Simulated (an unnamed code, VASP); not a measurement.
# MoWS4 (2H-MoS2 under 2H-WS2, AA') in two plane-wave programs, part 2 of 2

Wanted: the spread between two codes on one cell, functional and k mesh. Of the first pair: The structure shown is the start of the unnamed-code relaxation below; VASP solves that cell, so the two are compared at the walk's first step.

VASP 6.6.1 and the unnamed code.

So far: Set-up; the unnamed code: relaxation, PBE with D3(BJ).

## 3. VASP: single point, PBE with D3(BJ), start cell, pair 1

Level of this step: PBE with D3(BJ), no spin polarisation; plane waves and PAW (S, Mo_sv, W) (VASP).

The same cell, functional, mesh and smearing now go to VASP, with its own data sets.

Lines of VASP's logs that name or quote its potential files are left out.

INCAR

```
SYSTEM = MoWS4
PREC = Accurate
ENCUT = 520
EDIFF = 1E-06
NELM = 120
ISMEAR = -1
SIGMA = 0.05
LREAL = .FALSE.
ALGO = Normal
GGA = PE
IVDW = 12
NBANDS = 28
LASPH = .TRUE.
LORBIT = 11
LWAVE = .FALSE.
LCHARG = .FALSE.
ISIF = 2
LDIPOL = .TRUE.
IDIPOL = 3
DIPOL = 0.5 0.5 0.499
LVHAR = .TRUE.
GGA_COMPAT = .FALSE.
EFERMI = MIDGAP
NELMDL = -8
KPAR = 2
```

POSCAR

```
MoWS4
1.0
    3.1800000000      0.0000000000      0.0000000000
   -1.5900000000      2.7539610000      0.0000000000
    0.0000000000      0.0000000000     50.4382180000
S Mo W
4 1 1
Direct
    0.3333333333      0.6666666667      0.4034638972
    0.3333333333      0.6666666667      0.4681489342
    0.0000000000      0.0000000000      0.5276276414
    0.0000000000      0.0000000000      0.5965361028
    0.0000000000      0.0000000000      0.4358064157
    0.3333333333      0.6666666667      0.5620818721
```

KPOINTS

```
Automatic mesh
0
Gamma
12 12 1
0 0 0
```

Potentials, in the order of the species: S, Mo_sv and W (PBE family, release 64).

On the command line:

```bash
mpirun -np 2 vasp_std
```

Numbers of over 12 decimals in the logs are rounded to 6 here.

Output:

```text
[banner, memory and clock lines left out]
running    2 mpi-ranks, on    1 nodes
 distrk:  each k-point on    1 cores,    2 groups
 distr:  one band on    1 cores,    1 groups

 POSCAR found type information on POSCAR S MoW
 POSCAR found :  3 types and       6 ions
 LDA part: xc-table for (Slater+PW92), standard interpolation
|                                                                             |
|           W    W    AA    RRRRR   N    N  II  N    N   GGGG   !!!           |
|           W    W   A  A   R    R  NN   N  II  NN   N  G    G  !!!           |
|           W    W  A    A  R    R  N N  N  II  N N  N  G       !!!           |
|           W WW W  AAAAAA  RRRRR   N  N N  II  N  N N  G  GGG   !            |
|           WW  WW  A    A  R   R   N   NN  II  N   NN  G    G                |
|           W    W  A    A  R    R  N    N  II  N    N   GGGG   !!!           |
|                                                                             |
|     One of the lattice vectors is very long (>50 A), but AMIN is rather     |
|     large. This can spoil convergence since charge sloshing might occur     |
|     along the long lattice vector. If problems with convergence are         |
|     observed, try to decrease AMIN to a smaller value (e.g. 0.01).          |
|     Note: This warning only applies if the self-consistency cycle is        |
|     used.                                                                   |
|                                                                             |

 POSCAR, INCAR and KPOINTS ok, starting setup
 FFT: planning ... GRIDC
 FFT: planning ... GRID_SOFT
 FFT: planning ... GRID
 WAVECAR not read
 entering main loop
       N       E                     dE             d eps       ncg     rms          rms(c)
DAV:   1     0.320413110789E+03    0.32041E+03   -0.19000E+04  1368   0.119E+03
DAV:   2    -0.844709286929E+01   -0.32886E+03   -0.32159E+03  1576   0.245E+02
DAV:   3    -0.471581220901E+02   -0.38711E+02   -0.38419E+02  1280   0.833E+01
DAV:   4    -0.482167760343E+02   -0.10587E+01   -0.10500E+01  1504   0.151E+01
DAV:   5    -0.482443799476E+02   -0.27604E-01   -0.27542E-01  1560   0.236E+00
DAV:   6    -0.482451503366E+02   -0.77039E-03   -0.77010E-03  1548   0.385E-01
DAV:   7    -0.482451838084E+02   -0.33472E-04   -0.33469E-04  1628   0.709E-02
DAV:   8    -0.482451850955E+02   -0.12871E-05   -0.12869E-05  1400   0.125E-02    0.308E+01
DAV:   9    -0.459474509735E+02    0.22977E+01   -0.21321E+01  1352   0.234E+01    0.141E+01
DAV:  10    -0.456020409525E+02    0.34541E+00   -0.13029E+01  1304   0.189E+01    0.858E+00
DAV:  11    -0.449801123179E+02    0.62193E+00   -0.20424E+00  1296   0.852E+00    0.269E+00
DAV:  12    -0.449879207583E+02   -0.78084E-02   -0.33441E-01  1472   0.257E+00    0.102E+00
DAV:  13    -0.449775187621E+02    0.10402E-01   -0.57850E-02  1460   0.123E+00    0.578E-01
DAV:  14    -0.449768401979E+02    0.67856E-03   -0.75755E-03  1352   0.460E-01    0.341E-01
[...]
DAV:  23    -0.449759977487E+02   -0.40174E-04   -0.20292E-06   956   0.392E-03    0.259E-03
DAV:  24    -0.449760227159E+02   -0.24967E-04   -0.79363E-07   924   0.301E-03    0.201E-03
DAV:  25    -0.449760407559E+02   -0.18040E-04   -0.27551E-07   820   0.209E-03    0.861E-04
DAV:  26    -0.449760497155E+02   -0.89596E-05   -0.26410E-07   860   0.153E-03    0.692E-04
DAV:  27    -0.449760518776E+02   -0.21621E-05   -0.20662E-08   672   0.575E-04    0.583E-04
DAV:  28    -0.449760548789E+02   -0.30013E-05   -0.43709E-08   748   0.489E-04    0.540E-04
DAV:  29    -0.449760573223E+02   -0.24434E-05   -0.56133E-08   704   0.538E-04    0.252E-04
DAV:  30    -0.449760579286E+02   -0.60630E-06   -0.78475E-09   652   0.306E-04
   1 F= -.47090783E+02 E0= -.47090783E+02  d E =-.441446E-06
```

OUTCAR, selected parts (step 3):

```text
ion  position               nearest neighbor table
   1  0.333  0.667  0.403-   5 2.46   5 2.46   5 2.46
   2  0.333  0.667  0.468-   5 2.46   5 2.46   5 2.46
   3  0.000  0.000  0.528-   6 2.53   6 2.53   6 2.53
   4  0.000  0.000  0.597-   6 2.53   6 2.53   6 2.53
   5  0.000  0.000  0.436-   1 2.46   2 2.46   1 2.46   2 2.46   1 2.46   2 2.46
   6  0.333  0.667  0.562-   3 2.53   4 2.53   3 2.53   4 2.53   3 2.53   4 2.53

  LATTYP: Found a hexagonal cell.
 ALAT       =     3.1800000000
 C/A-ratio  =    15.8610748428

 Subroutine GETGRP returns: Found  6 space group operations
 (whereof  6 operations were pure point group operations)

The static configuration has the point symmetry C_3v.

 Found     19 irreducible k-points:

   k-points           NKPTS =     19   k-points in BZ     NKDIM =     19   number of bands    NBANDS=     28

   dimension x,y,z NGX =    24 NGY =   24 NGZ =  378
   dimension x,y,z NGXF=    48 NGYF=   48 NGZF=  756

   ENCUT  =  520.0 eV  38.22 Ry    6.18 a.u.   5.91  5.91 93.78*2*pi/ulx,y,z

   NELECT =      44.0000    total number of electrons

 k-points in reciprocal lattice and weights: Automatic mesh
   0.00000000  0.00000000  0.00000000       0.007
   0.08333333  0.00000000  0.00000000       0.042
   0.16666667 -0.00000000  0.00000000       0.042
   0.25000000  0.00000000  0.00000000       0.042
   0.33333333  0.00000000  0.00000000       0.042
   0.41666667 -0.00000000  0.00000000       0.042
   0.50000000  0.00000000  0.00000000       0.021
   0.08333333  0.08333333  0.00000000       0.042
   0.16666667  0.08333333  0.00000000       0.083
[...]
0.33333333  0.25000000  0.00000000       0.083
   0.33333333  0.33333333  0.00000000       0.014

 dipolmoment           0.000000      0.000000     -0.000584 electrons x Angstroem

 average (electrostatic) potential at core
       1 -94.2207       2 -94.2384       3 -94.1229       4 -94.1064       5 -84.6272
       6 -48.7010

 E-fermi :  -2.0566

 k-point     1 :       0.0000    0.0000    0.0000
  band No.  band energies     occupation
    ...
     18      -4.1640      2.00000
     19      -3.5856      2.00000
     20      -3.5856      2.00000
     21      -3.4296      2.00000
     22      -2.7959      2.00000
     23      -0.2458      0.00000
     24      -0.2458      0.00000
     25      -0.1777      0.00000
     26      -0.1777      0.00000
     27      -0.0993      0.00000
    ...

 k-point     2 :       0.0833    0.0000    0.0000
  band No.  band energies     occupation
    ...
     18      -4.0183      2.00000
     19      -3.7631      2.00000
     20      -3.6900      2.00000
     21      -3.4162      2.00000
     22      -2.8926      2.00000
     23      -0.4311      0.00000
     24      -0.3930      0.00000
     25      -0.3568      0.00000
     26      -0.2914      0.00000
     27      -0.1875      0.00000
    ...

 k-point     3 :       0.1667   -0.0000    0.0000
  band No.  band energies     occupation
    ...
     18      -4.1741      2.00000
     19      -4.1735      2.00000
     20      -3.9580      2.00000
     21      -3.4773      2.00000
     22      -3.2380      2.00000
     23      -0.9638      0.00000
     24      -0.7230      0.00000
     25      -0.5167      0.00000
     26      -0.4012      0.00000
     27      -0.3564      0.00000
    ...

 Edisp (eV)   -2.11473

  Total      -5.98081    -5.98081   -14.01485    -0.00000     0.00000    -0.00000
  in kB     -21.69330   -21.69331   -50.83402    -0.00000     0.00000    -0.00000
  external pressure =      -31.41 kB  Pullay stress =        0.00 kB

  energy-cutoff  :      520.00
  volume of cell :      441.72
      direct lattice vectors                 reciprocal lattice vectors
     3.180000000  0.000000000  0.000000000     0.314465409  0.181556674  0.000000000
    -1.590000000  2.753961000  0.000000000     0.000000000  0.363113348  0.000000000
     0.000000000  0.000000000 50.438218000     0.000000000  0.000000000  0.019826236

 POSITION                                       TOTAL-FORCE (eV/Angst)
 -----------------------------------------------------------------------------------
     -0.00000      1.83597     20.35000        -0.000000      0.000000      1.260865
     -0.00000      1.83597     23.61260        -0.000000      0.000000     -1.238716
      0.00000      0.00000     26.61260         0.000000      0.000000      2.738330
      0.00000      0.00000     30.08822         0.000000      0.000000     -2.772207
      0.00000      0.00000     21.98130         0.000000     -0.000000      0.027223
     -0.00000      1.83597     28.35041         0.000000      0.000000     -0.015496
 -----------------------------------------------------------------------------------
    total drift:                                0.000000      0.000002     -0.000111

  FREE ENERGIE OF THE ION-ELECTRON SYSTEM (eV)
  ---------------------------------------------------
  free  energy   TOTEN  =       -47.0907834306 eV

  energy  without entropy=      -47.0907829891  energy(sigma->0) =      -47.09078321

 vacuum level on the upper side and lower side of the slab         2.906         2.918

 total charge
# of ion       s       p       d       tot
------------------------------------------
    1        1.365   2.309   0.000   3.674
    2        1.366   2.308   0.000   3.674
    3        1.367   2.283   0.000   3.650
    4        1.365   2.285   0.000   3.649
    5        2.275   6.197   3.860  12.332
    6        0.510   0.590   3.985   5.084
--------------------------------------------------
tot          8.247  15.973   7.845  32.064

[... 3 further parts left out ...]
```

This run has no spin polarisation, so a moment on Mo and W, if there is one, isn't seen. The data set W keeps the semicore shell frozen, which is cheaper and a little less accurate.

## 4. Differences

Known differences besides the potentials themselves: the unnamed code cuts the interaction across the vacuum, VASP repeats the sheet with a dipole correction (LDIPOL); the data sets hold 52 valence electrons in the unnamed code (on its default PAW (the set named soft_2) files) and 44 in VASP; the cutoff is 420 eV in the unnamed code and 520 eV in VASP. Total energies have different zeros and are not compared.

Forces (eV/Å; atoms numbered as in POSCAR):

```
atom       unnamed x, y, z          VASP x, y, z
  S1   0.000, 0.000, 1.253   0.000, 0.000, 1.261
  S2  0.000, 0.000, -1.231  0.000, 0.000, -1.239
  S3   0.000, 0.000, 2.651   0.000, 0.000, 2.738
  S4  0.000, 0.000, -2.684  0.000, 0.000, -2.772
 Mo5   0.000, 0.000, 0.028   0.000, 0.000, 0.027
  W6  0.000, 0.000, -0.016  0.000, 0.000, -0.015
```

The forces differ by 29 meV/Å r.m.s., which is 2.9 % of the r.m.s. force of 1.009 eV/Å (both taken over all components). Where the cell holds vacuum, a pressure given here is an average over it and none of the material.

## 5. The unnamed code: relaxation, PBE with D3(BJ)

This run makes the geometry at which the two programs are then compared.

The structure compared here is the end of the unnamed-code relaxation.

This is the run of step 2 again, met here at its other cell.

## 6. VASP: single point, PBE with D3(BJ), relaxed cell, pair 2

The same cell, functional, mesh and smearing now go to VASP, with its own data sets.

INCAR is that of step 3.

POSCAR

```
MoWS4
1.0
    3.1543227114      0.0000000000      0.0000000000
   -1.5771613557      2.7317235998      0.0000000000
    0.0000000000      0.0000000000     50.4382179688
S Mo W
4 1 1
Direct
    0.3333333333      0.6666666667      0.4076838734
    0.3333333333      0.6666666667      0.4697725477
    0.0000000000      0.0000000000      0.5279025863
    0.0000000000      0.0000000000      0.5904172752
    0.0000000000      0.0000000000      0.4387452642
    0.3333333333      0.6666666667      0.5591433018
```

KPOINTS is that of step 3.

On the command line:

```bash
mpirun -np 2 vasp_std
```

Output:

```text
[banner, memory and clock lines left out]
running    2 mpi-ranks, on    1 nodes
[...]
LDA part: xc-table for (Slater+PW92), standard interpolation
 [... a notice as in an earlier step ...]

 POSCAR, INCAR and KPOINTS ok, starting setup
[...]
entering main loop
       N       E                     dE             d eps       ncg     rms          rms(c)
DAV:   1     0.329095043877E+03    0.32910E+03   -0.18965E+04  1368   0.118E+03
DAV:   2    -0.830515320858E+01   -0.33740E+03   -0.32776E+03  1568   0.247E+02
DAV:   3    -0.473865981213E+02   -0.39081E+02   -0.38864E+02  1276   0.845E+01
DAV:   4    -0.483599320770E+02   -0.97333E+00   -0.96663E+00  1508   0.149E+01
[...]
DAV:  25    -0.454947969662E+02   -0.76583E-05   -0.87357E-08   748   0.901E-04    0.724E-04
DAV:  26    -0.454948039978E+02   -0.70317E-05   -0.17720E-07   788   0.102E-03    0.473E-04
DAV:  27    -0.454948047178E+02   -0.72003E-06   -0.79818E-09   648   0.404E-04
   1 F= -.47728524E+02 E0= -.47728524E+02  d E =-.234017E-06
```

Hardware: 2 MPI ranks of Intel Xeon Platinum 8375C at 2.90GHz (Ice Lake), shared host.

Parts of OUTCAR (step 6):

```text
 Edisp (eV)   -2.23372

  Total      -0.27914    -0.27914    -0.26768     0.00000     0.00000     0.00000
  in kB      -1.02904    -1.02904    -0.98680     0.00000     0.00000     0.00000
  external pressure =       -1.01 kB  Pullay stress =        0.00 kB

 POSITION                                       TOTAL-FORCE (eV/Angst)
 -----------------------------------------------------------------------------------
     -0.00000      1.82115     20.56285        -0.000000      0.000000      0.012029
     -0.00000      1.82115     23.69449        -0.000000      0.000000     -0.012149
      0.00000      0.00000     26.62647         0.000000      0.000000      0.056660
      0.00000      0.00000     29.77960         0.000000      0.000000     -0.057826
      0.00000      0.00000     22.12953         0.000000     -0.000000      0.000482
     -0.00000      1.82115     28.20219         0.000000      0.000000      0.000804
 -----------------------------------------------------------------------------------
    total drift:                                0.000000     -0.000000      0.000444

  FREE ENERGIE OF THE ION-ELECTRON SYSTEM (eV)
  ---------------------------------------------------
  free  energy   TOTEN  =       -47.7285239565 eV

  energy  without entropy=      -47.7285237225  energy(sigma->0) =      -47.72852384

[... 1 part as in an earlier step ...]

[... 2 further parts left out ...]
[key lines of the parts left out:]
E-fermi :  -1.7918
```

## 7. Comparison

What differs besides the data sets and the points named for the pairs above, as far as they apply: the data sets hold 52 valence electrons in the unnamed code (on its default PAW (the set named soft_2) files) and 44 in VASP. Total energies have different zeros and are not compared.

Compared:

```
              quantity  unnamed  VASP  difference
gap on the k mesh (eV)   1.209  1.234      -0.025
```

The largest component of a force difference here is 58 meV/Å. A gap on the mesh is an upper bound, since the band edges may lie between its points; neither run holds spin-orbit coupling, which can move the band edges of a compound of W. Where the cell holds vacuum, a pressure given here is an average over it and none of the material.

## 8. Results

```json
{
  "r.m.s. force difference (single point, PBE with D3(BJ), start cell, pair 1)": "2.9 % of the r.m.s. force",
  "r.m.s. force difference (single point, PBE with D3(BJ), relaxed cell, pair 2)": "20 meV/Å"
}
```

What this shows: The r.m.s. force difference is 20 meV/Å (single point, PBE with D3(BJ), relaxed cell, pair 2), beyond the 12 meV/Å picked in this series as the mark of a large difference. The data sets hold unlike numbers of valence electrons (52 in the unnamed code and 44 in VASP), so part of the differences may come from the potentials. What causes the difference of the single point, PBE with D3(BJ), relaxed cell, pair 2 pair stays open here. How closely two codes agree says nothing of how well the functional describes the real material.

[Lines on the potential files, build, host, timing and source positions are cut from VASP's logs without a mark.]

[Logs are printed without paths, hosts, clocks, repeated set-up lines and the standing remarks that a program may print on its own settings, such as how far it seeks lower states.]

[Hosts, paths, dates, database ids (printed as entryN), source tags and the programs' standing remarks are cut or masked in the printed files.]

[VASP runs that did not converge can be left out without a line of their own.]
